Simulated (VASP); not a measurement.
Input of a VASP 6.6.1 run:

INCAR

```
  PREC = Normal
  ENCUT = 520
  EDIFF = 1E-5
  ISMEAR = 0
  SIGMA = 0.05
  LREAL = Auto
  LASPH = T
  NELM = 80
  ALGO = Fast
  ISIF = 3
  LWAVE = F
  LCHARG = F
  GGA = PE
  IBRION = 2
  NSW = 110
  EDIFFG = -0.03
  ISYM = 0
  KPAR = 2
```

The input KPOINTS:

```
regular mesh
0
Gamma
  3 3 4
```

The input POSCAR:

```
BeCdO2
1.0
    5.3669160900     -0.0520630300     -0.0685567100
   -0.0636490600      6.3251575700      0.0711690800
   -0.0657535100      0.0558338600      5.0029835400
Be Cd O
4 4 8
Direct
    0.4289957100      0.6082857900      0.4915960900
    0.9515937300      0.8817157600      0.5106330600
    0.5962386600      0.3625272400      0.9551870400
    0.0447537100      0.1323597400      0.0151460200
    0.9832628500      0.3771764800      0.4756133900
    0.6038717200      0.9048431900      0.9962113900
    0.3712128600      0.1192286400      0.4574357800
    0.1298945700      0.6428320500      0.9515209300
    0.1567811200      0.6382854100      0.4186653500
    0.5072224900      0.4570715500      0.3190378600
    0.6296656400      0.7976763300      0.4249060100
    0.0188992200      0.0739280300      0.2802380500
    0.8381561700      0.3428559800      0.9780117000
    0.4341163800      0.5676141400      0.8522455700
    0.3685892800      0.1838402500      0.8609426200
    0.9781428100      0.9244422800      0.8153489300
```

Potentials or basis: VASP PAW PBE potentials, release 64 (Be, Cd, O).

Command:

```bash
$ cat potpaw_PBE.64/Be/POTCAR potpaw_PBE.64/Cd/POTCAR potpaw_PBE.64/O/POTCAR > POTCAR
$ mpirun -np 2 vasp_std > vasp.out
```

Q: Predict the relaxed volume.

A: 10.90 Å³/atom.

Q: Predict the space group after relaxing (to 0.05 Å).

A: Pna2_1 (No. 33).

Step by step:
| step | energy change (eV) | largest force (eV/Å) | pressure (GPa) | volume (Å³) |
| --- | --- | --- | --- | --- |
| 1 | 0.0000 | 9.2768 | 21.54 | 169.77 |
| 2 | -3.9902 | 4.0756 | -12.08 | 207.15 |
| 3 | -5.7147 | 3.6950 | -5.53 | 187.19 |
| 4 | -7.0729 | 1.3211 | -3.32 | 180.60 |
| 5 | -7.1411 | 2.1311 | -2.04 | 178.66 |
| 6 | -7.6144 | 0.8593 | 1.50 | 173.26 |
| 7 | -7.6249 | 0.7914 | 2.35 | 172.30 |
| 8 | -7.7944 | 0.5194 | -0.37 | 175.08 |
| 9 | -7.8033 | 0.5149 | -1.14 | 175.92 |
| 10 | -7.8599 | 0.2482 | -0.16 | 174.68 |
| 11 | -7.8684 | 0.2232 | 0.38 | 174.01 |
| 12 | -7.8842 | 0.1500 | -0.06 | 174.44 |
| 13 | -7.8869 | 0.1666 | -0.27 | 174.70 |
| 14 | -7.8937 | 0.0822 | 0.12 | 174.28 |
| 15 | -7.8949 | 0.1011 | 0.30 | 174.05 |
| 16 | -7.8995 | 0.0602 | -0.09 | 174.51 |
| 17 | -7.8998 | 0.0658 | -0.19 | 174.65 |
| 18 | -7.9019 | 0.0624 | 0.05 | 174.35 |
| 19 | -7.9021 | 0.0883 | 0.16 | 174.21 |
| 20 | -7.9037 | 0.0338 | 0.04 | 174.35 |
| 21 | -7.9039 | 0.0431 | 0.01 | 174.40 |
| 22 | -7.9039 | 0.0469 | 0.00 | 174.42 |
| 23 | -7.9043 | 0.0262 | -0.03 | 174.44 |

Time and hardware: the PBE cell relaxation behind this (16 atoms in its input) took 9.7 min (wall time) on 2 MPI ranks of Intel Xeon Platinum 8488C (Sapphire Rapids). The host was shared with other jobs, which can slow a run.
